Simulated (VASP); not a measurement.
# TePd: single point with LDA+U

The system is TePd.

```
Pd Te
1.0
     4.03477    0.00000    0.00000
    -2.01739    3.49422    0.00000
     0.00000    0.00000    3.93774
Pd Te
1 1
Direct
  0.00000 0.00000 0.00000
  0.66667 0.33333 0.50000
```

Measurements of this composition are mostly on another form, of space group No. 194.

| Quantity | Value |
| --- | --- |
| Program | VASP 6.6.1 |
| Task | single point |
| Functional | LDA |
| Potentials or basis | VASP PAW LDA potentials, release 64 (Pd, Te) |
| Cutoff | 520 eV |
| k mesh | 5 × 5 × 5 |
| Occupations | gaussian, width 0.05 eV |
| Spin | collinear spin, ferromagnetic start |
| Starting moments | [0.5, 0.0] μB |
| Hubbard terms | Pd d U = 4 eV |

| Quantity | Value |
| --- | --- |
| Pressure | -16.7 GPa |
| Band gap on the k mesh | none (metal or under the smearing width) |
| Net moment | 0.00 μB per cell |
| Valence electrons inside the program's atomic spheres | Pd 9.42; Te 3.17 |

Stress tensor (GPa, compression positive):
```
-14.76   0.00   0.00
  0.00 -14.76   0.00
  0.00   0.00 -20.46
```

Levels at points of the mesh, in eV from the Fermi level:
Spin up:
```
           k point  band 6  band 7  band 8  band 9  band 10  band 11
(0.00, 0.00, 0.00)   -2.08   -0.74    0.87    0.87     2.06     6.38
```
Spin down:
```csv
k point,band 6,band 7,band 8,band 9,band 10,band 11
"(0.00, 0.00, 0.00)",-2.08,-0.74,0.87,0.87,2.06,6.38
```

Eigenvalues of the final occupation matrices:
```
    site  spin  trace               eigenvalues
site 1 d     1   4.50  0.85 0.85 0.93 0.93 0.95
site 1 d     2   4.50  0.85 0.85 0.93 0.93 0.95
```

Run time: 19 s on 1 thread of Intel(R) Xeon(R) Platinum 8488C (Sapphire Rapids), on a shared host, peak memory 0.16 GiB.

Caveat: the U is typed as a test and isn't derived for this compound. The run has no spin-orbit coupling, so splittings on Te are missing.
